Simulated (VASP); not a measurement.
## Input and output of a VASP PBE single-point calculation on KCaI3 (cubic perovskite)

INCAR

```
LWAVE = .FALSE.
PREC = Accurate
LREAL = .FALSE.
NSW = 0
ENCUT = 520
EDIFF = 1E-7
LELF = .TRUE.
NBANDS = 28
SIGMA = 0.02
ISMEAR = -1
GGA = PE
ISIF = 2
LASPH = .TRUE.
NELM = 120
IBRION = -1
LCHARG = .TRUE.
```

KPOINTS

```
KPOINTS created by Atomic Simulation Environment
0
Gamma
4 4 4
0 0 0
```

KPOINTS_OPT

```
special points
4
Reciprocal
0.0000000000 0.0000000000 0.0000000000 1
0.0000000000 0.5000000000 0.0000000000 1
0.5000000000 0.5000000000 0.0000000000 1
0.5000000000 0.5000000000 0.5000000000 1
```

POSCAR

```
K  Ca I
 1.0000000000000000
     6.1410212709107936    0.0000000000000000    0.0000000000000000
     0.0000000000000000    6.1410212709107936    0.0000000000000000
     0.0000000000000000    0.0000000000000000    6.1410212709107936
 K   Ca  I
   1   1   3
Cartesian
  0.0000000000000000 -0.0000000000000000  0.0000000000000000
  3.0705106354553968  3.0705106354553968  3.0705106354553968
  3.0705106354553968  3.0705106354553968  0.0000000000000000
  3.0705106354553968  0.0000000000000000  3.0705106354553968
  0.0000000000000000  3.0705106354553968  3.0705106354553968
```

VASP ran with the recommended PBE PAW datasets (40 valence electrons in the cell).

Command

```
mpirun -np 1 vasp_std
```

From OUTCAR

```
k-points           NKPTS =     10   k-points in BZ     NKDIM =     10   number of bands    NBANDS=     28

   NELECT =      40.0000    total number of electrons

   dimension x,y,z NGX =    48 NGY =   48 NGZ =   48
   dimension x,y,z NGXF=    96 NGYF=   96 NGZF=   96

  energy-cutoff  :      520.00
  volume of cell :      231.59
      direct lattice vectors                 reciprocal lattice vectors
     6.141021271  0.000000000  0.000000000     0.162839364  0.000000000  0.000000000
     0.000000000  6.141021271  0.000000000     0.000000000  0.162839364  0.000000000
     0.000000000  0.000000000  6.141021271     0.000000000  0.000000000  0.162839364

 k-points in reciprocal lattice and weights: KPOINTS created by Atomic Simulation Env
   0.00000000  0.00000000  0.00000000       0.016
   0.25000000  0.00000000  0.00000000       0.094
   0.50000000  0.00000000  0.00000000       0.047
   0.25000000  0.25000000  0.00000000       0.188
   0.50000000  0.25000000  0.00000000       0.188
   0.50000000  0.50000000  0.00000000       0.047
   0.25000000  0.25000000  0.25000000       0.125
   0.50000000  0.25000000  0.25000000       0.188
   ...

 E-fermi :   0.9793

 k-point     1 :       0.0000    0.0000    0.0000
  band No.  band energies     occupation
      1     -39.4309      2.00000
      2     -29.4950      2.00000
      3     -20.4575      2.00000
      4     -20.4575      2.00000
      5     -20.4575      2.00000
      6     -12.9436      2.00000
      7     -12.9436      2.00000
      8     -12.9436      2.00000
      9     -10.8296      2.00000
     10     -10.3977      2.00000
     11     -10.3977      2.00000
     12      -1.5480      2.00000
     13      -1.5480      2.00000
     14      -1.5480      2.00000
     15      -0.1420      2.00000
     16      -0.1420      2.00000
     17      -0.1420      2.00000
     18       0.1680      2.00000
     19       0.1680      2.00000
     20       0.1680      2.00000
     21       3.7577      0.00000
     22       4.2274      0.00000
     23       4.2274      0.00000
     24       4.2274      0.00000
     25       4.9199      0.00000
     26       5.3615      0.00000
     27       5.3615      0.00000
     28       5.7381      0.00000

 k-point     2 :       0.2500    0.0000    0.0000
  band No.  band energies     occupation
      1     -39.4309      2.00000
      2     -29.4950      2.00000
      3     -20.4595      2.00000
      4     -20.4574      2.00000
      5     -20.4574      2.00000
      6     -12.9454      2.00000
      7     -12.9435      2.00000
      8     -12.9435      2.00000
      9     -10.7667      2.00000
     10     -10.4253      2.00000
     11     -10.3961      2.00000
     12      -1.5734      2.00000
     13      -1.4517      2.00000
     14      -1.4517      2.00000
     15      -0.3567      2.00000
     16      -0.3029      2.00000
     17      -0.3029      2.00000
     18      -0.2235      2.00000
     19       0.0828      2.00000
     20       0.0828      2.00000
     21       4.2773      0.00000
     22       4.3124      0.00000
     23       4.7111      0.00000
     24       4.7111      0.00000
     25       5.1346      0.00000
     26       5.3682      0.00000
     27       5.8560      0.00000
     28       6.2838      0.00000

 k-point     3 :       0.5000    0.0000    0.0000
  band No.  band energies     occupation
      1     -39.4309      2.00000
      2     -29.4950      2.00000
      3     -20.4615      2.00000
      4     -20.4574      2.00000
      5     -20.4574      2.00000
      6     -12.9472      2.00000
      7     -12.9434      2.00000
      8     -12.9434      2.00000
      9     -10.6861      2.00000
     10     -10.4701      2.00000
     11     -10.3944      2.00000
     12      -1.5595      2.00000
     13      -1.3145      2.00000
     14      -1.3145      2.00000
     15      -0.8185      2.00000
     16      -0.5380      2.00000
     17      -0.5380      2.00000
     18      -0.3001      2.00000
     19       0.0489      2.00000
     20       0.0489      2.00000
     21       4.3313      0.00000
     22       5.1217      0.00000
     23       5.2905      0.00000
     24       5.2905      0.00000
     25       5.3519      0.00000
     26       5.3726      0.00000
     27       5.5251      0.00000
     28       6.9634      0.00000

 k-point     4 :       0.2500    0.2500    0.0000
  band No.  band energies     occupation
      1     -39.4309      2.00000
      2     -29.4950      2.00000
      3     -20.4594      2.00000
      4     -20.4594      2.00000
      5     -20.4574      2.00000
      6     -12.9453      2.00000
      7     -12.9447      2.00000
      8     -12.9434      2.00000
      9     -10.7067      2.00000
     10     -10.4306      2.00000
     11     -10.4122      2.00000
     12      -1.7881      2.00000
     13      -1.3494      2.00000
     14      -1.2321      2.00000
     15      -0.9016      2.00000
     16      -0.3562      2.00000
     17      -0.3381      2.00000
     18      -0.1862      2.00000
     19      -0.1110      2.00000
     20       0.1227      2.00000
     21       4.6588      0.00000
     22       4.7147      0.00000
     23       4.7819      0.00000
     24       5.0298      0.00000
     25       5.2805      0.00000
     26       6.0505      0.00000
     27       6.3051      0.00000
     28       6.3513      0.00000

 k-point     5 :       0.5000    0.2500    0.0000
  band No.  band energies     occupation
      1     -39.4309      2.00000
      2     -29.4949      2.00000
      3     -20.4614      2.00000
      4     -20.4593      2.00000
      5     -20.4573      2.00000
      6     -12.9465      2.00000
      7     -12.9446      2.00000
      8     -12.9433      2.00000
      9     -10.6283      2.00000
     10     -10.4663      2.00000
     11     -10.4160      2.00000
     12      -1.9024      2.00000
     13      -1.2219      2.00000
     14      -1.1963      2.00000
     15      -1.0690      2.00000
     16      -0.5429      2.00000
     17      -0.5388      2.00000
     18      -0.2317      2.00000
     19      -0.2090      2.00000
     20       0.1932      2.00000
     21       4.7885      0.00000
     22       5.2812      0.00000
     23       5.3078      0.00000
     24       5.3096      0.00000
     25       5.5949      0.00000
     26       5.9638      0.00000
     27       6.0826      0.00000
     28       6.7046      0.00000

 k-point     6 :       0.5000    0.5000    0.0000
  band No.  band energies     occupation
      1     -39.4310      2.00000
      2     -29.4949      2.00000
      3     -20.4613      2.00000
      4     -20.4613      2.00000
      5     -20.4572      2.00000
      6     -12.9459      2.00000
      7     -12.9459      2.00000
      8     -12.9432      2.00000
      9     -10.5449      2.00000
     10     -10.4624      2.00000
     11     -10.4624      2.00000
     12      -2.1316      2.00000
     13      -1.4499      2.00000
     14      -0.9888      2.00000
     15      -0.8830      2.00000
     16      -0.5397      2.00000
     17      -0.5397      2.00000
     18      -0.5210      2.00000
     19      -0.5210      2.00000
     20       0.4789      2.00000
     21       5.2949      0.00000
     22       5.3324      0.00000
     23       5.3324      0.00000
     24       5.5434      0.00000
     25       5.7812      0.00000
     26       6.5345      0.00000
     27       6.6790      0.00000
     28       6.6790      0.00000

 k-point     7 :       0.2500    0.2500    0.2500
  band No.  band energies     occupation
      1     -39.4309      2.00000
      2     -29.4949      2.00000
      3     -20.4594      2.00000
      4     -20.4593      2.00000
      5     -20.4593      2.00000
      6     -12.9452      2.00000
      7     -12.9444      2.00000
      8     -12.9444      2.00000
      9     -10.6508      2.00000
     10     -10.4293      2.00000
     11     -10.4293      2.00000
     12      -2.0104      2.00000
     13      -1.1943      2.00000
     14      -1.1943      2.00000
     15      -0.9652      2.00000
     16      -0.7626      2.00000
     17      -0.7626      2.00000
     18       0.1084      2.00000
     19       0.1084      2.00000
     20       0.1508      2.00000
     21       4.6589      0.00000
     22       5.0205      0.00000
     23       5.0205      0.00000
     24       5.1054      0.00000
     25       6.0454      0.00000
     26       6.0454      0.00000
     27       6.3762      0.00000
     28       6.5085      0.00000

 ...

  Total        0.4318079      0.4318079      0.4318079      0.0000000      0.0000000     -0.0000000
  in kB        2.9873034      2.9873034      2.9873034      0.0000000      0.0000000     -0.0000000
  external PRESSURE =       2.9873034 kB  Pullay stress =       0.0000000 kB

 POSITION                                       TOTAL-FORCE (eV/Angst)
 -----------------------------------------------------------------------------------
      0.00000      0.00000      0.00000         0.000000      0.000000      0.000000
      3.07051      3.07051      3.07051         0.000000      0.000000      0.000000
      3.07051      3.07051      0.00000         0.000000      0.000000      0.000000
      3.07051      0.00000      3.07051         0.000000      0.000000      0.000000
      0.00000      3.07051      3.07051         0.000000      0.000000      0.000000
 -----------------------------------------------------------------------------------
    total drift:                                0.000000     -0.000000     -0.000000

  FREE ENERGIE OF THE ION-ELECTRON SYSTEM (eV)
  ---------------------------------------------------
  free  energy   TOTEN  =       -15.0448673930 eV

  energy  without entropy=      -15.0448673930  energy(sigma->0) =      -15.04486739
```

```
gap between bands v and c : 3.27 eV
least direct gap          : 3.59 eV
pressure                  : 0.3 GPa
```

Band v is the last that the valence electrons fill when counted band by band, and c is the next.

The run took about 1.8 min on one core of a shared host (Intel Xeon Platinum 8488C) and held 0.36 GiB at most.
